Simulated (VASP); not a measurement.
Output of a VASP run:

OSZICAR:
```
       N       E                     dE             d eps       ncg     rms          rms(c)
DAV:   1     0.114960666190E+03    0.11496E+03   -0.74152E+03  2240   0.115E+03
DAV:   2    -0.140819732215E+02   -0.12904E+03   -0.12580E+03  2512   0.311E+02
DAV:   3    -0.189619057434E+02   -0.48799E+01   -0.48426E+01  2680   0.695E+01
DAV:   4    -0.191225504635E+02   -0.16064E+00   -0.16054E+00  2976   0.107E+01
DAV:   5    -0.191262672905E+02   -0.37168E-02   -0.37168E-02  2736   0.133E+00    0.174E+01
DAV:   6    -0.191252071424E+02    0.10601E-02   -0.18594E+01  2360   0.579E+01    0.128E+01
DAV:   7    -0.188784847040E+02    0.24672E+00   -0.20308E+01  2920   0.472E+01    0.151E+01
DAV:   8    -0.175805648154E+02    0.12979E+01   -0.74832E+00  3000   0.271E+01    0.284E+00
DAV:   9    -0.175551459949E+02    0.25419E-01   -0.24852E-01  3112   0.486E+00    0.140E+00
DAV:  10    -0.175589674812E+02   -0.38215E-02   -0.52964E-02  2928   0.200E+00    0.972E-01
DAV:  11    -0.175552012202E+02    0.37663E-02   -0.13775E-02  2872   0.131E+00    0.242E-01
DAV:  12    -0.175548933571E+02    0.30786E-03   -0.22761E-03  2560   0.498E-01    0.881E-02
DAV:  13    -0.175549100493E+02   -0.16692E-04   -0.13838E-04  2568   0.121E-01    0.519E-02
DAV:  14    -0.175549089115E+02    0.11378E-05   -0.41082E-05  2728   0.678E-02    0.142E-02
DAV:  15    -0.175549096723E+02   -0.76080E-06   -0.76362E-06  2480   0.286E-02
   1 F= -.17554910E+02 E0= -.17550327E+02  d E =-.916463E-02  mag=    -0.0006
```

**OUTCAR**
```
------------------------ aborting loop because EDIFF is reached ----------------------------------------
  FORCE on cell =-STRESS in cart. coord.  units (eV):
  Direction    XX          YY          ZZ          XY          YZ          ZX
  --------------------------------------------------------------------------------------
  Total       -1.7030610     -1.7030610     -1.7030610     -0.0000000      0.0000000     -0.0000000
  in kB     -105.7412729   -105.7412729   -105.7412729     -0.0000000      0.0000000     -0.0000000
  external PRESSURE =    -105.7412729 kB  Pullay stress =       0.0000000 kB
  volume of cell :       25.80
      direct lattice vectors                 reciprocal lattice vectors
     2.955054000  0.000000000  0.000000000     0.338403291  0.000000000  0.000000000
     0.000000000  2.955054000  0.000000000     0.000000000  0.338403291  0.000000000
     0.000000000  0.000000000  2.955054000     0.000000000  0.000000000  0.338403291
 POSITION                                       TOTAL-FORCE (eV/Angst)
 -----------------------------------------------------------------------------------
      0.00000      0.00000      0.00000         0.000000      0.000000      0.000000
      1.47753      1.47753      1.47753         0.000000      0.000000      0.000000
 -----------------------------------------------------------------------------------
    total drift:                                0.000000     -0.000000      0.000000
  FREE ENERGIE OF THE ION-ELECTRON SYSTEM (eV)
  ---------------------------------------------------
  free  energy   TOTEN  =       -17.5549096723 eV

  energy  without entropy=      -17.5457450432  energy(sigma->0) =      -17.55032736

 total charge

# of ion       s       p       d       tot
------------------------------------------
    1        2.246   6.187   1.899  10.332
    2        0.541   0.453   7.369   8.362
--------------------------------------------------
tot          2.787   6.640   9.268  18.694

 magnetization (x)

# of ion       s       p       d       tot
------------------------------------------
    1        0.000   0.000   0.001   0.001
    2       -0.000   0.000  -0.001  -0.001
--------------------------------------------------
tot         -0.000   0.000  -0.001  -0.001
```
(Selected blocks of OUTCAR.)

### POSCAR
```
TiCo
1
    2.9550540000     0.0000000000     0.0000000000
    0.0000000000     2.9550540000     0.0000000000
    0.0000000000     0.0000000000     2.9550540000
Ti Co
1 1
Direct
  0.0000000000   0.0000000000   0.0000000000
  0.5000000000   0.5000000000   0.5000000000
```

Problem. Reconstruct the remaining input files.

Solution. Several could match; the one computed here: the input of the run itself, LDA (Ceperley-Alder, Perdew-Zunger), plane waves, VASP's LDA PAW potentials (set 64).

**INCAR**
```
NELM=100   # most electronic steps
LMAXMIX=4   # l cut-off of mixed one-centre charges
ENCUT=300   # plane-wave cut-off (eV)
LASPH=.TRUE.   # aspherical one-centre terms
LCHARG=.FALSE.
LWAVE=.FALSE.
SYSTEM=TiCo
SIGMA=0.1   # width (eV)
PREC=Accurate
ISMEAR=0   # Gaussian
LREAL=.FALSE.
LORBIT=11   # lm-projected
ISIF=2   # forces and stress, cell fixed
ALGO=Normal
ISPIN=2
EDIFF=1E-6
```

### KPOINTS
```
kpoints
0
gamma
  8 8 8
0 0 0
```

POTCAR, in this order: Ti_sv Co (LDA.64 set). Program: vasp_std. The INCAR's line for the spin-polarised start is left out here.

At this cut-off the stress carries a Pulay error, which pulls relaxed volumes low. The run has a spin-polarised start.

The structure comes from a computed database's TiCo entry; how it stands against other phases isn't given here. The cell was not relaxed at this level. The run is one of a series of settings (GGA removed, POTCAR Ti_sv Co (LDA.64 set) against the base run), some of them coarse on purpose.
